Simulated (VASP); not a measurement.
Energy against volume of MnAs (NiAs type). All values below come from PW91 GGA, VASP's PBE PAW potentials (set 64) (plane waves; VASP 6.6.1). Numerical set-up: 520 eV cut-off, 10×10×6 Γ-centred mesh, first-order Methfessel-Paxton smearing of 0.10 eV, potentials Mn_pv As.

Shape and ions are relaxed at each volume.

| V (Å³/atom) | E (eV/atom) |
|---|---|
| 14.847 | -7.00058 |
| 15.320 | -7.01071 |
| 15.794 | -7.01212 |
| 16.268 | -7.00638 |

Q: Fit these four points and predict the energy of the run at 16.742 Å³/atom.

A: A cubic in V^(−2/3), the third-order Birch-Murnaghan form, passes through the four points with V0 = 15.64 Å³/atom and B0 = 85 GPa, and gives -6.9948 eV/atom there. The run gave -6.9955 eV/atom, -0.6 meV/atom from the fit; all five points give B0 = 84 GPa.

The compound is MnAs in the NiAs type structure. It was relaxed first, which changed the volume by -8 %.
